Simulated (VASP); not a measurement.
LiI (rock salt): the lattice constant a from VASP (plane waves, PAW) at several levels of theory. Static lattice.

```
level   lattice constant a (Å)
------  ----------------------
LDA                      5.808
PBE                      6.021
PBEsol                   5.906
r2SCAN                   5.992
HSE06                    5.984
HSEsol                   5.907
PBE0                     5.981
```

The cell of the LDA run:

```cif
data_ILi
_chemical_formula_sum 'Li1 I1'
_space_group_name_H-M_alt 'P 1'
_space_group_IT_number 1
_cell_length_a 4.10712
_cell_length_b 4.10712
_cell_length_c 4.10712
_cell_angle_alpha 60.000
_cell_angle_beta 60.000
_cell_angle_gamma 60.000
loop_
_space_group_symop_operation_xyz
  'x, y, z'
loop_
_atom_site_label
_atom_site_type_symbol
_atom_site_fract_x
_atom_site_fract_y
_atom_site_fract_z
_atom_site_occupancy
Li1 Li 0.00000 0.00000 0.00000 1
I1 I 0.50000 0.50000 0.50000 1
```

Only levels that ran to the end are used. Left out are those held back, those with too coarse a band path, GW runs whose mesh misses a band edge, hybrids' fits of cells that aren't cubic and levels without matching references; a question may draw on a part of the rest.

The compound is LiI in the rock salt structure.
